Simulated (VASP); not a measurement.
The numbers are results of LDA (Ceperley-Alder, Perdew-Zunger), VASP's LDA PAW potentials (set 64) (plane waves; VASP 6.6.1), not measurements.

The input files of a VASP run:

INCAR:
```
# general
SYSTEM           = Au
PREC             = Accurate
ENCUT            = 400
LREAL            = .False.   # projection in real space or not
LASPH            = .True.   # aspherical one-centre terms

# electronic loop
EDIFF            = 1E-7   # SCF stop (eV)
NELM             = 100   # most electronic steps
ALGO             = Normal   # blocked Davidson
LMAXMIX          = 6   # l cut-off of mixed one-centre charges

# smearing
ISMEAR           = 1   # Methfessel-Paxton
SIGMA            = 0.1

# ions
IBRION           = 6   # finite differences
NSW              = 1   # most ionic steps
ISIF             = 2
POTIM            = 0.015   # step
NFREE            = 2

# output
LWAVE            = .False.
LCHARG           = .False.

# other
LPHON_DISPERSION = .True.
```

POSCAR:
```
Au
1
    0.0000000000     8.1040207872     8.1040207872
    8.1040207872     0.0000000000     8.1040207872
    8.1040207872     8.1040207872     0.0000000000
Au
64
Direct
  0.0000000000   0.0000000000   0.0000000000
  0.0000000000   0.0000000000   0.2500000000
  0.0000000000   0.0000000000   0.5000000000
  0.0000000000   0.0000000000   0.7500000000
  0.0000000000   0.2500000000   0.0000000000
  0.0000000000   0.2500000000   0.2500000000
  0.0000000000   0.2500000000   0.5000000000
  0.0000000000   0.2500000000   0.7500000000
  0.0000000000   0.5000000000   0.0000000000
  0.0000000000   0.5000000000   0.2500000000
  0.0000000000   0.5000000000   0.5000000000
  0.0000000000   0.5000000000   0.7500000000
  0.0000000000   0.7500000000   0.0000000000
  0.0000000000   0.7500000000   0.2500000000
  0.0000000000   0.7500000000   0.5000000000
  0.0000000000   0.7500000000   0.7500000000
  0.2500000000   0.0000000000   0.0000000000
  0.2500000000   0.0000000000   0.2500000000
  0.2500000000   0.0000000000   0.5000000000
  0.2500000000   0.0000000000   0.7500000000
  0.2500000000   0.2500000000   0.0000000000
  0.2500000000   0.2500000000   0.2500000000
  0.2500000000   0.2500000000   0.5000000000
  0.2500000000   0.2500000000   0.7500000000
  0.2500000000   0.5000000000   0.0000000000
  0.2500000000   0.5000000000   0.2500000000
  0.2500000000   0.5000000000   0.5000000000
  0.2500000000   0.5000000000   0.7500000000
  0.2500000000   0.7500000000   0.0000000000
  0.2500000000   0.7500000000   0.2500000000
  0.2500000000   0.7500000000   0.5000000000
  0.2500000000   0.7500000000   0.7500000000
  0.5000000000   0.0000000000   0.0000000000
  0.5000000000   0.0000000000   0.2500000000
  0.5000000000   0.0000000000   0.5000000000
  0.5000000000   0.0000000000   0.7500000000
  0.5000000000   0.2500000000   0.0000000000
  0.5000000000   0.2500000000   0.2500000000
  0.5000000000   0.2500000000   0.5000000000
  0.5000000000   0.2500000000   0.7500000000
  0.5000000000   0.5000000000   0.0000000000
  0.5000000000   0.5000000000   0.2500000000
  0.5000000000   0.5000000000   0.5000000000
  0.5000000000   0.5000000000   0.7500000000
  0.5000000000   0.7500000000   0.0000000000
  0.5000000000   0.7500000000   0.2500000000
  0.5000000000   0.7500000000   0.5000000000
  0.5000000000   0.7500000000   0.7500000000
  0.7500000000   0.0000000000   0.0000000000
  0.7500000000   0.0000000000   0.2500000000
  0.7500000000   0.0000000000   0.5000000000
  0.7500000000   0.0000000000   0.7500000000
  0.7500000000   0.2500000000   0.0000000000
  0.7500000000   0.2500000000   0.2500000000
  0.7500000000   0.2500000000   0.5000000000
  0.7500000000   0.2500000000   0.7500000000
  0.7500000000   0.5000000000   0.0000000000
  0.7500000000   0.5000000000   0.2500000000
  0.7500000000   0.5000000000   0.5000000000
  0.7500000000   0.5000000000   0.7500000000
  0.7500000000   0.7500000000   0.0000000000
  0.7500000000   0.7500000000   0.2500000000
  0.7500000000   0.7500000000   0.5000000000
  0.7500000000   0.7500000000   0.7500000000
```

**QPOINTS**
```
k-points along high-symmetry lines
13
Line-mode
Cartesian
  0.000000   0.000000   0.000000 ! GAMMA
  0.000000   0.246791   0.000000 ! X

  0.000000   0.246791   0.000000 ! X
  0.061698   0.246791   0.061698 ! U

  0.185093   0.185093  -0.000000 ! K
  0.000000   0.000000   0.000000 ! GAMMA

  0.000000   0.000000   0.000000 ! GAMMA
  0.123396   0.123396   0.123396 ! L

  0.123396   0.123396   0.123396 ! L
  0.123396   0.246791  -0.000000 ! W

  0.123396   0.246791  -0.000000 ! W
  0.000000   0.246791   0.000000 ! X
```

### KPOINTS
```
Automatic mesh
0
Gamma
3 3 3
0 0 0
```

POTCAR, in this order: Au (LDA.64 set). Program: vasp_std.

The run wrote:

### OUTCAR
```
 ion  position               nearest neighbor table
   1  0.000  0.000  0.000-   2 2.87   4 2.87   5 2.87   8 2.87  13 2.87  14 2.87  17 2.87  20 2.87
                            29 2.87  49 2.87  50 2.87  53 2.87
   2  0.000  0.000  0.250-   1 2.87   3 2.87   5 2.87   6 2.87  14 2.87  15 2.87  17 2.87  18 2.87
                            30 2.87  50 2.87  51 2.87  54 2.87
   3  0.000  0.000  0.500-   2 2.87   4 2.87   6 2.87   7 2.87  15 2.87  16 2.87  18 2.87  19 2.87
                            31 2.87  51 2.87  52 2.87  55 2.87
   4  0.000  0.000  0.750-   1 2.87   3 2.87   7 2.87   8 2.87  13 2.87  16 2.87  19 2.87  20 2.87
                            32 2.87  49 2.87  52 2.87  56 2.87
   5  0.000  0.250  0.000-   1 2.87   2 2.87   6 2.87   8 2.87   9 2.87  12 2.87  17 2.87  21 2.87
                            24 2.87  53 2.87  54 2.87  57 2.87
   6  0.000  0.250  0.250-   2 2.87   3 2.87   5 2.87   7 2.87   9 2.87  10 2.87  18 2.87  21 2.87
                            22 2.87  54 2.87  55 2.87  58 2.87
   7  0.000  0.250  0.500-   3 2.87   4 2.87   6 2.87   8 2.87  10 2.87  11 2.87  19 2.87  22 2.87
                            23 2.87  55 2.87  56 2.87  59 2.87
   8  0.000  0.250  0.750-   1 2.87   4 2.87   5 2.87   7 2.87  11 2.87  12 2.87  20 2.87  23 2.87
                            24 2.87  53 2.87  56 2.87  60 2.87
   9  0.000  0.500  0.000-   5 2.87   6 2.87  10 2.87  12 2.87  13 2.87  16 2.87  21 2.87  25 2.87
                            28 2.87  57 2.87  58 2.87  61 2.87
  10  0.000  0.500  0.250-   6 2.87   7 2.87   9 2.87  11 2.87  13 2.87  14 2.87  22 2.87  25 2.87
                            26 2.87  58 2.87  59 2.87  62 2.87
  11  0.000  0.500  0.500-   7 2.87   8 2.87  10 2.87  12 2.87  14 2.87  15 2.87  23 2.87  26 2.87
                            27 2.87  59 2.87  60 2.87  63 2.87
  12  0.000  0.500  0.750-   5 2.87   8 2.87   9 2.87  11 2.87  15 2.87  16 2.87  24 2.87  27 2.87
                            28 2.87  57 2.87  60 2.87  64 2.87
  13  0.000  0.750  0.000-   1 2.87   4 2.87   9 2.87  10 2.87  14 2.87  16 2.87  25 2.87  29 2.87
                            32 2.87  49 2.87  61 2.87  62 2.87
  14  0.000  0.750  0.250-   1 2.87   2 2.87  10 2.87  11 2.87  13 2.87  15 2.87  26 2.87  29 2.87
                            30 2.87  50 2.87  62 2.87  63 2.87
  15  0.000  0.750  0.500-   2 2.87   3 2.87  11 2.87  12 2.87  14 2.87  16 2.87  27 2.87  30 2.87
                            31 2.87  51 2.87  63 2.87  64 2.87
  16  0.000  0.750  0.750-   3 2.87   4 2.87   9 2.87  12 2.87  13 2.87  15 2.87  28 2.87  31 2.87
                            32 2.87  52 2.87  61 2.87  64 2.87
  17  0.250  0.000  0.000-   1 2.87   2 2.87   5 2.87  18 2.87  20 2.87  21 2.87  24 2.87  29 2.87
                            30 2.87  33 2.87  36 2.87  45 2.87
  18  0.250  0.000  0.250-   2 2.87   3 2.87   6 2.87  17 2.87  19 2.87  21 2.87  22 2.87  30 2.87
                            31 2.87  33 2.87  34 2.87  46 2.87
  19  0.250  0.000  0.500-   3 2.87   4 2.87   7 2.87  18 2.87  20 2.87  22 2.87  23 2.87  31 2.87
                            32 2.87  34 2.87  35 2.87  47 2.87
  20  0.250  0.000  0.750-   1 2.87   4 2.87   8 2.87  17 2.87  19 2.87  23 2.87  24 2.87  29 2.87
                            32 2.87  35 2.87  36 2.87  48 2.87
  21  0.250  0.250  0.000-   5 2.87   6 2.87   9 2.87  17 2.87  18 2.87  22 2.87  24 2.87  25 2.87
                            28 2.87  33 2.87  37 2.87  40 2.87
  22  0.250  0.250  0.250-   6 2.87   7 2.87  10 2.87  18 2.87  19 2.87  21 2.87  23 2.87  25 2.87
                            26 2.87  34 2.87  37 2.87  38 2.87
  23  0.250  0.250  0.500-   7 2.87   8 2.87  11 2.87  19 2.87  20 2.87  22 2.87  24 2.87  26 2.87
                            27 2.87  35 2.87  38 2.87  39 2.87
  24  0.250  0.250  0.750-   5 2.87   8 2.87  12 2.87  17 2.87  20 2.87  21 2.87  23 2.87  27 2.87
                            28 2.87  36 2.87  39 2.87  40 2.87
  25  0.250  0.500  0.000-   9 2.87  10 2.87  13 2.87  21 2.87  22 2.87  26 2.87  28 2.87  29 2.87
                            32 2.87  37 2.87  41 2.87  44 2.87
  26  0.250  0.500  0.250-  10 2.87  11 2.87  14 2.87  22 2.87  23 2.87  25 2.87  27 2.87  29 2.87
                            30 2.87  38 2.87  41 2.87  42 2.87
  27  0.250  0.500  0.500-  11 2.87  12 2.87  15 2.87  23 2.87  24 2.87  26 2.87  28 2.87  30 2.87
                            31 2.87  39 2.87  42 2.87  43 2.87
  28  0.250  0.500  0.750-   9 2.87  12 2.87  16 2.87  21 2.87  24 2.87  25 2.87  27 2.87  31 2.87
                            32 2.87  40 2.87  43 2.87  44 2.87
  29  0.250  0.750  0.000-   1 2.87  13 2.87  14 2.87  17 2.87  20 2.87  25 2.87  26 2.87  30 2.87
                            32 2.87  41 2.87  45 2.87  48 2.87
  30  0.250  0.750  0.250-   2 2.87  14 2.87  15 2.87  17 2.87  18 2.87  26 2.87  27 2.87  29 2.87
                            31 2.87  42 2.87  45 2.87  46 2.87
  31  0.250  0.750  0.500-   3 2.87  15 2.87  16 2.87  18 2.87  19 2.87  27 2.87  28 2.87  30 2.87
                            32 2.87  43 2.87  46 2.87  47 2.87
  32  0.250  0.750  0.750-   4 2.87  13 2.87  16 2.87  19 2.87  20 2.87  25 2.87  28 2.87  29 2.87
                            31 2.87  44 2.87  47 2.87  48 2.87
  33  0.500  0.000  0.000-  17 2.87  18 2.87  21 2.87  34 2.87  36 2.87  37 2.87  40 2.87  45 2.87
                            46 2.87  49 2.87  52 2.87  61 2.87
  34  0.500  0.000  0.250-  18 2.87  19 2.87  22 2.87  33 2.87  35 2.87  37 2.87  38 2.87  46 2.87
                            47 2.87  49 2.87  50 2.87  62 2.87
  35  0.500  0.000  0.500-  19 2.87  20 2.87  23 2.87  34 2.87  36 2.87  38 2.87  39 2.87  47 2.87
                            48 2.87  50 2.87  51 2.87  63 2.87
  36  0.500  0.000  0.750-  17 2.87  20 2.87  24 2.87  33 2.87  35 2.87  39 2.87  40 2.87  45 2.87
                            48 2.87  51 2.87  52 2.87  64 2.87
  37  0.500  0.250  0.000-  21 2.87  22 2.87  25 2.87  33 2.87  34 2.87  38 2.87  40 2.87  41 2.87
                            44 2.87  49 2.87  53 2.87  56 2.87
...
```

### OSZICAR
```
       N       E                     dE             d eps       ncg     rms          rms(c)
DAV:   1     0.438429526706E+04    0.43843E+04   -0.30921E+05  3376   0.133E+03
DAV:   2    -0.115520896364E+03   -0.44998E+04   -0.42745E+04  3608   0.332E+02
DAV:   3    -0.302149977982E+03   -0.18663E+03   -0.18021E+03  3608   0.640E+01
DAV:   4    -0.304936272034E+03   -0.27863E+01   -0.27675E+01  3634   0.761E+00
DAV:   5    -0.304971630095E+03   -0.35358E-01   -0.35320E-01  3602   0.833E-01    0.833E+01
DAV:   6    -0.285708709009E+03    0.19263E+02   -0.48359E+01  3484   0.130E+01    0.510E+01
DAV:   7    -0.284197233241E+03    0.15115E+01   -0.77174E+00  3498   0.492E+00    0.149E+01
DAV:   8    -0.283915319616E+03    0.28191E+00   -0.11600E+00  3468   0.206E+00    0.255E+00
DAV:   9    -0.283915098320E+03    0.22130E-03   -0.49496E-03  3554   0.124E-01    0.110E-01
DAV:  10    -0.283915216069E+03   -0.11775E-03   -0.12076E-04  3580   0.199E-02    0.318E-02
DAV:  11    -0.283915214010E+03    0.20585E-05   -0.47510E-05  3530   0.126E-02    0.693E-03
DAV:  12    -0.283915214104E+03   -0.93722E-07   -0.22972E-07  2604   0.808E-04
   1 F= -.28391521E+03 E0= -.28392774E+03  d E =0.375732E-01
 Found     1 degrees of freedom:
       N       E                     dE             d eps       ncg     rms          rms(c)
DAV:   1    -0.283913383856E+03    0.18302E-02   -0.14423E+00  5124   0.154E+00    0.114E-01
DAV:   2    -0.283914531286E+03   -0.11474E-02   -0.11556E-02  5296   0.188E-01    0.730E-02
DAV:   3    -0.283914459845E+03    0.71440E-04   -0.22199E-04  5304   0.228E-02    0.528E-02
DAV:   4    -0.283914423911E+03    0.35934E-04   -0.24152E-04  5240   0.211E-02    0.137E-02
DAV:   5    -0.283914421549E+03    0.23627E-05   -0.72904E-06  5296   0.105E-02    0.876E-03
DAV:   6    -0.283914420423E+03    0.11255E-05   -0.21106E-06  5264   0.334E-03    0.401E-03
DAV:   7    -0.283914419994E+03    0.42940E-06   -0.20415E-06  5184   0.187E-03    0.694E-04
DAV:   8    -0.283914419994E+03   -0.72760E-09   -0.62714E-08  3016   0.562E-04
   2 F= -.28391442E+03 E0= -.28392694E+03  d E =0.375696E-01
       N       E                     dE             d eps       ncg     rms          rms(c)
DAV:   1    -0.283910805019E+03    0.36150E-02   -0.51334E+00  5076   0.273E+00    0.221E-01
DAV:   2    -0.283914805180E+03   -0.40002E-02   -0.40446E-02  5282   0.353E-01    0.144E-01
DAV:   3    -0.283914539970E+03    0.26521E-03   -0.82252E-04  5320   0.436E-02    0.987E-02
DAV:   4    -0.283914437942E+03    0.10203E-03   -0.81297E-04  5242   0.386E-02    0.263E-02
DAV:   5    -0.283914425761E+03    0.12180E-04   -0.30113E-05  5280   0.186E-02    0.161E-02
DAV:   6    -0.283914421282E+03    0.44795E-05   -0.95385E-06  5234   0.629E-03    0.682E-03
DAV:   7    -0.283914419993E+03    0.12887E-05   -0.64112E-06  5288   0.327E-03    0.117E-03
DAV:   8    -0.283914419997E+03   -0.38126E-08   -0.17602E-07  3786   0.938E-04
   3 F= -.28391442E+03 E0= -.28392694E+03  d E =0.375696E-01
```

File OUTCAR:
```
------------------------ aborting loop because EDIFF is reached ----------------------------------------
  FORCE on cell =-STRESS in cart. coord.  units (eV):
  Direction    XX          YY          ZZ          XY          YZ          ZX
  --------------------------------------------------------------------------------------
  Total       -1.6698205     -1.6703126     -1.6703126      0.0000000      0.0000000      0.0000000
  in kB       -2.5133255     -2.5140662     -2.5140662      0.0000000      0.0000000      0.0000000
  external PRESSURE =      -2.5138193 kB  Pullay stress =       0.0000000 kB
  volume of cell :     1064.47
      direct lattice vectors                 reciprocal lattice vectors
     0.000000000  8.104020787  8.104020787    -0.061697769  0.061697769  0.061697769
     8.104020787  0.000000000  8.104020787     0.061697769 -0.061697769  0.061697769
     8.104020787  8.104020787  0.000000000     0.061697769  0.061697769 -0.061697769
 POSITION                                       TOTAL-FORCE (eV/Angst)
 -----------------------------------------------------------------------------------
     -0.01500      0.00000      0.00000         0.106406     -0.000000      0.000000
      2.02601      2.02601      0.00000        -0.015692     -0.019424      0.000000
      4.05201      4.05201      0.00000         0.001443      0.001668      0.000000
      6.07802      6.07802      0.00000        -0.016476     -0.020498      0.000000
      2.02601      0.00000      2.02601        -0.015692     -0.000000     -0.019424
      4.05201      2.02601      2.02601        -0.000434     -0.000090     -0.000090
      6.07802      4.05201      2.02601        -0.000141     -0.000094      0.000186
      8.10402      6.07802      2.02601         0.006746      0.000032     -0.000032
      4.05201      0.00000      4.05201         0.001443     -0.000000      0.001668
      6.07802      2.02601      4.05201        -0.000141      0.000186     -0.000094
      8.10402      4.05201      4.05201        -0.000164     -0.000000      0.000000
     10.13003      6.07802      4.05201        -0.000143      0.000187     -0.000089
      6.07802      0.00000      6.07802        -0.016476     -0.000000     -0.020498
      8.10402      2.02601      6.07802         0.006746     -0.000032      0.000032
     10.13003      4.05201      6.07802        -0.000143     -0.000089      0.000187
     12.15603      6.07802      6.07802        -0.000415     -0.000094     -0.000094
      0.00000      2.02601      2.02601         0.006746     -0.000032     -0.000032
      2.02601      4.05201      2.02601        -0.000143     -0.000089     -0.000187
      4.05201      6.07802      2.02601        -0.000415     -0.000094      0.000094
      6.07802      8.10402      2.02601        -0.016476     -0.000000      0.020498
      2.02601      2.02601      4.05201        -0.000143     -0.000187     -0.000089
      4.05201      4.05201      4.05201         0.000121     -0.000000      0.000000
      6.07802      6.07802      4.05201        -0.000141     -0.000186      0.000094
      8.10402      8.10402      4.05201         0.000613     -0.000000     -0.000016
      4.05201      2.02601      6.07802        -0.000415      0.000094     -0.000094
      6.07802      4.05201      6.07802        -0.000141      0.000094     -0.000186
      8.10402      6.07802      6.07802        -0.000208      0.000003      0.000003
     10.13003      8.10402      6.07802        -0.000053     -0.000000      0.000066
      6.07802      2.02601      8.10402        -0.016476      0.020498      0.000000
      8.10402      4.05201      8.10402         0.000613     -0.000016      0.000000
     10.13003      6.07802      8.10402        -0.000053      0.000066      0.000000
     12.15603      8.10402      8.10402        -0.004324     -0.000000      0.000000
      0.00000      4.05201      4.05201        -0.000164     -0.000000     -0.000000
      2.02601      6.07802      4.05201        -0.000143      0.000187      0.000089
      4.05201      8.10402      4.05201         0.001443     -0.000000     -0.001668
      6.07802     10.13003      4.05201        -0.000141      0.000186      0.000094
      2.02601      4.05201      6.07802        -0.000143      0.000089      0.000187
      4.05201      6.07802      6.07802        -0.000434      0.000090      0.000090
      6.07802      8.10402      6.07802        -0.000047     -0.000000     -0.000076
      8.10402     10.13003      6.07802        -0.000208     -0.000003      0.000003
      4.05201      4.05201      8.10402         0.001443     -0.001668      0.000000
      6.07802      6.07802      8.10402        -0.000047     -0.000076      0.000000
      8.10402      8.10402      8.10402         0.002608     -0.000000      0.000000
     10.13003     10.13003      8.10402        -0.000053     -0.000066      0.000000
      6.07802      4.05201     10.13003        -0.000141      0.000094      0.000186
      8.10402      6.07802     10.13003        -0.000208      0.000003     -0.000003
     10.13003      8.10402     10.13003        -0.000053     -0.000000     -0.000066
     12.15603     10.13003     10.13003        -0.000415      0.000094      0.000094
      0.00000      6.07802      6.07802         0.006746      0.000032      0.000032
      2.02601      8.10402      6.07802        -0.015692     -0.000000      0.019424
      4.05201     10.13003      6.07802        -0.000434     -0.000090      0.000090
      6.07802     12.15603      6.07802        -0.000141     -0.000094     -0.000186
      2.02601      6.07802      8.10402        -0.015692      0.019424      0.000000
      4.05201      8.10402      8.10402        -0.004241     -0.000000      0.000000
      6.07802     10.13003      8.10402        -0.000047      0.000076      0.000000
      8.10402     12.15603      8.10402         0.000613      0.000016      0.000000
      4.05201      6.07802     10.13003        -0.000434      0.000090     -0.000090
      6.07802      8.10402     10.13003        -0.000047     -0.000000      0.000076
      8.10402     10.13003     10.13003        -0.000208     -0.000003     -0.000003
     10.13003     12.15603     10.13003        -0.000143      0.000089     -0.000187
      6.07802      6.07802     12.15603        -0.000141     -0.000186     -0.000094
      8.10402      8.10402     12.15603         0.000613     -0.000000      0.000016
     10.13003     10.13003     12.15603        -0.000143     -0.000187      0.000089
     12.15603     12.15603     12.15603         0.000121     -0.000000      0.000000
 -----------------------------------------------------------------------------------
    total drift:                                0.000661     -0.000000     -0.000000
  FREE ENERGIE OF THE ION-ELECTRON SYSTEM (eV)
  ---------------------------------------------------
  free  energy   TOTEN  =      -283.9144199971 eV

  energy  without entropy=     -283.9519896171  energy(sigma->0) =     -283.92694320
```
(Selected blocks of OUTCAR.)

The cell is a supercell, built from Au (fcc).
